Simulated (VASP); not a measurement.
VASP input:

KPOINTS:
```
kpoints
0
gamma
  7 7 5
0 0 0
```

### INCAR
```
SYSTEM=SiC
PREC=Accurate; ENCUT=520; LREAL=.FALSE.
LASPH=.TRUE.
EDIFF=1E-6; NELM=100; ALGO=Normal
ISMEAR=0; SIGMA=0.05
GGA=PS
IBRION=2; NSW=60; ISIF=3
EDIFFG=-0.02
LWAVE=.FALSE.; LCHARG=.FALSE.
```

POSCAR:
```
SiC
1.0
  3.0829860000   0.0000000000   0.0000000000
  0.0000000000   3.0829860000   0.0000000000
  0.0000000000   0.0000000000   4.3600000000
Si C
2 2
Direct
  0.0000000000   0.0000000000   0.0000000000
  0.5000000000   0.5000000000   0.5000000000
  0.5000000000   0.0000000000   0.2500000000
  0.0000000000   0.5000000000   0.7500000000
```

POTCAR, in this order: Si C (PBE.64 set). Program: vasp_std.

Question: Write an equivalent input for the unnamed code.

Answer: One equivalent input (not run):
Unnamed-code input:
```yaml
crystal:
  lattice:
    - [3.0829860, 0.0000000, 0.0000000]
    - [0.0000000, 3.0829860, 0.0000000]
    - [0.0000000, 0.0000000, 4.3600000]
  atoms:
    - { symbol: Si, position: [0.0000000, 0.0000000, 0.0000000] }
    - { symbol: Si, position: [0.5000000, 0.5000000, 0.5000000] }
    - { symbol: C, position: [0.5000000, 0.0000000, 0.2500000] }
    - { symbol: C, position: [0.0000000, 0.5000000, 0.7500000] }
kpoints:
  mp_grid: { grid: [7, 7, 5] }
hamiltonian:
  xc: pbesol
  pseudopotentials: { kind: paw }
scf:
  occupations: { method: gaussian, width: 0.05 }
  max_iter: 100
relax:
  max_steps: 60
  f_tol: 0.02
  cell: {}
output: { forces: true, stress: true, eigenvalues: true }
```
Limits of the translation: each code has its own PAW files, so the cut-off isn't converted (ENCUT is set for VASP's; basis.ecutwfc is left out, and the unnamed code then takes the one that its files recommend); the unnamed code stops its SCF on the density residual and VASP on the energy change (EDIFF).

The compound is SiC in the zinc blende structure. The input relaxes both the cell and the atoms with PBEsol, starting from a generated cell with a cubic lattice constant of 4.36 Å.
